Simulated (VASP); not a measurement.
Computed with LDA (Ceperley-Alder, Perdew-Zunger), VASP's LDA PAW potentials (set 64) (plane waves; VASP).

A VASP calculation is set up with these files.

File POSCAR:
```
SrTe
1
   -0.0000000000     3.0828632150     3.0828632150
    3.0828632150     0.0000000000     3.0828632150
    3.0828632150     3.0828632150    -0.0000000000
Sr Te
1 1
Direct
  0.0000000000   0.0000000000   0.0000000000
  0.5000000000   0.5000000000   0.5000000000
```

INCAR:
```
! general
SYSTEM =SrTe
PREC   =Accurate
ENCUT  =500
LREAL  =.FALSE.
LASPH  =.TRUE.

! electronic loop
EDIFF  =1E-6
NELM   =100
ALGO   =Normal
LMAXMIX=4

! smearing
ISMEAR =0
SIGMA  =0.05

! ions
IBRION =2
NSW    =40
ISIF   =3
EDIFFG =-0.02
PSTRESS=100

! output
LWAVE  =.FALSE.
LCHARG =.FALSE.
```

KPOINTS:
```
Automatic
0
Gamma
 8 8 8
```

POTCAR, in this order: Sr_sv Te (LDA.64 set). Program: vasp_std.

Output

### OSZICAR
```
       N       E                     dE             d eps       ncg     rms          rms(c)
DAV:   1     0.741690843743E+02    0.74169E+02   -0.70761E+03   696   0.115E+03
DAV:   2    -0.484278226280E+01   -0.79012E+02   -0.74002E+02   868   0.214E+02
DAV:   3    -0.890031812461E+01   -0.40575E+01   -0.40203E+01   944   0.456E+01
DAV:   4    -0.909004455679E+01   -0.18973E+00   -0.18963E+00  1056   0.927E+00
DAV:   5    -0.909264094986E+01   -0.25964E-02   -0.25963E-02   928   0.112E+00    0.250E+01
DAV:   6    -0.898846635857E+01    0.10417E+00   -0.12318E-01   812   0.237E+00    0.148E+01
DAV:   7    -0.896374558838E+01    0.24721E-01   -0.13574E-01   948   0.281E+00    0.615E-01
DAV:   8    -0.896119005023E+01    0.25555E-02   -0.16366E-02   836   0.743E-01    0.223E-01
DAV:   9    -0.896127507273E+01   -0.85022E-04   -0.69066E-04   936   0.201E-01    0.579E-02
DAV:  10    -0.896128242344E+01   -0.73507E-05   -0.38982E-05  1040   0.409E-02    0.247E-02
DAV:  11    -0.896128440386E+01   -0.19804E-05   -0.30033E-06   900   0.158E-02    0.632E-03
DAV:  12    -0.896128437747E+01    0.26391E-07   -0.39044E-07   568   0.510E-03
   1 F= -.53038025E+01 E0= -.53038025E+01  d E =-.530380E+01
```

File OUTCAR:
```
------------------------ aborting loop because EDIFF is reached ----------------------------------------
  FORCE on cell =-STRESS in cart. coord.  units (eV):
  Direction    XX          YY          ZZ          XY          YZ          ZX
  --------------------------------------------------------------------------------------
  Total        3.6256809      3.6256809      3.6256809      0.0000000      0.0000000     -0.0000000
  in kB       99.1305244     99.1305244     99.1305244      0.0000000      0.0000000     -0.0000000
  external PRESSURE =      -0.8694756 kB  Pullay stress =     100.0000000 kB
  volume of cell :       58.60
      direct lattice vectors                 reciprocal lattice vectors
     0.000000000  3.082863215  3.082863215    -0.162186891  0.162186891  0.162186891
     3.082863215  0.000000000  3.082863215     0.162186891 -0.162186891  0.162186891
     3.082863215  3.082863215  0.000000000     0.162186891  0.162186891 -0.162186891
 POSITION                                       TOTAL-FORCE (eV/Angst)
 -----------------------------------------------------------------------------------
      0.00000      0.00000      0.00000         0.000000     -0.000000      0.000000
      3.08286      3.08286      3.08286        -0.000000      0.000000     -0.000000
 -----------------------------------------------------------------------------------
    total drift:                                0.000000     -0.000000     -0.000000
  FREE ENERGIE OF THE ION-ELECTRON SYSTEM (eV)
  ---------------------------------------------------
  free  energy   TOTEN  =        -8.9612843775 eV

  energy  without entropy=       -8.9612843775  energy(sigma->0) =       -8.96128438
  enthalpy is  TOTEN    =        -5.3038025204 eV   P V=        3.6574818571

 reached required accuracy - stopping structural energy minimisation
```
(Selected blocks of OUTCAR.)

The compound is SrTe in the rock salt structure. It was relaxed first under an external pressure of 10 GPa.
